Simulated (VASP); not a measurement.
Input of a VASP 6.6.1 run:

The input INCAR:

```
PREC = Normal
ENCUT = 520
EDIFF = 1E-5
ISMEAR = 0
SIGMA = 0.15
LREAL = Auto
LASPH = True
NELM = 80
ALGO = Fast
ISIF = 2
LWAVE = False
LCHARG = False
GGA = PE
```

File KPOINTS:

```
regular mesh
0
Gamma
  5 4 4
```

POSCAR

```
TaPbO4
1.0
    5.2025800000      0.0000000000      0.0000000000
    0.0000000000      6.0186300000      0.0000000000
   -0.2378200000      0.0000000000      5.3872900000
Ta Pb O
2 2 8
Direct
    0.0000000000      0.1764440000      0.0000000000
    0.0000000000      0.8279860000      0.5000000000
    0.5000000000      0.2889930000      0.5000000000
    0.5000000000      0.6829180000      0.0000000000
    0.7481900000      0.3831690000      0.8860850000
    0.2518100000      0.3831690000      0.1139150000
    0.8309300000      0.0851950000      0.2995660000
    0.1690700000      0.0851950000      0.7004340000
    0.2508170000      0.6334150000      0.6515860000
    0.7491830000      0.6334150000      0.3484140000
    0.2239010000      0.8956020000      0.1962270000
    0.7760990000      0.8956020000      0.8037730000
```

Potentials or basis: VASP PAW PBE potentials, release 64 (Ta_pv, Pb_d, O).

The run is started by

```console
$ cat potpaw_PBE.64/Ta_pv/POTCAR potpaw_PBE.64/Pb_d/POTCAR potpaw_PBE.64/O/POTCAR > POTCAR
$ mpirun -np 1 vasp_std > vasp.out
```

Question: Predict the pressure.

Answer: 0.0 GPa.

Question: Predict the largest force.

Answer: 0.009 eV/Å.

Question: Estimate the band gap on the k mesh.

Answer: 0.31 eV, indirect (least direct gap 0.89 eV).

Forces in eV/Å, atoms in the order of the input:
```
Ta   0.000  0.003  0.000
Ta   0.000 -0.005  0.000
Pb   0.000 -0.005  0.000
Pb   0.000  0.000  0.000
O    0.004 -0.004  0.007
O   -0.004 -0.004 -0.007
O    0.002  0.002  0.003
O   -0.002  0.002 -0.003
O   -0.001  0.008 -0.001
O    0.001  0.008  0.001
O    0.001 -0.002  0.001
O   -0.001 -0.002 -0.001
```

Caveat: spin-orbit coupling is left out, which as a rule narrows the gap of such compounds by several tenths of an eV; an odd mesh through Γ misses points on the zone boundary, where band edges often lie.

The PBE single point behind this (12 atoms in its input) needed 3.4 min (wall time) on one MPI rank of Intel Xeon Platinum 8488C (Sapphire Rapids). The host was shared with other jobs, which can slow a run.
